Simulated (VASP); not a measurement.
Calculation: PBE GGA, VASP's PBE PAW potentials (set 64) (plane waves; VASP).

Input for VASP

KPOINTS:
```
Regular mesh
0
gamma
  7 7 7
```

INCAR:
```
# general
SYSTEM =SrS
PREC   =Accurate
ENCUT  =400
LREAL  =.FALSE.
LASPH  =.TRUE.   # aspherical one-centre terms

# electronic loop
EDIFF  =1E-6   # SCF stop (eV)
NELM   =100   # most electronic steps
ALGO   =Normal   # blocked Davidson
LMAXMIX=4

# smearing
ISMEAR =0
SIGMA  =0.05   # width (eV)

# functional
GGA    =PE   # PBE

# ions
IBRION =2   # conjugate gradients
NSW    =60   # most ionic steps
ISIF   =3
EDIFFG =-0.01   # ionic stop

# output
LWAVE  =.FALSE.
LCHARG =.FALSE.
```

### POSCAR
```
SrS
1.0
  0.0000000000   3.0100000000   3.0100000000
  3.0100000000   0.0000000000   3.0100000000
  3.0100000000   3.0100000000   0.0000000000
Sr S
1 1
Cart
  0.0000000000   0.0000000000   0.0000000000
  3.0100000000   3.0100000000   3.0100000000
```

POTCAR, in this order: Sr_sv S (PBE.64 set). Program: vasp_std.

### Question
What will the output report for the number of irreducible k-points (NKPTS), number of bands (NBANDS), largest plane-wave count, number of space-group operations, FFT grid (NGX, NGY, NGZ)?

### Answer

```json
{
  "number of irreducible k-points (NKPTS)": "20",
  "number of bands (NBANDS)": "12",
  "largest_plane_wave_count": "999",
  "number_of_space_group_operations": "48",
  "FFT grid (NGX, NGY, NGZ)": "28 × 28 × 28"
}
```

The compound is SrS in the rock salt structure. This run relaxes it. Symmetry was kept, so distortions that lower it aren't found.
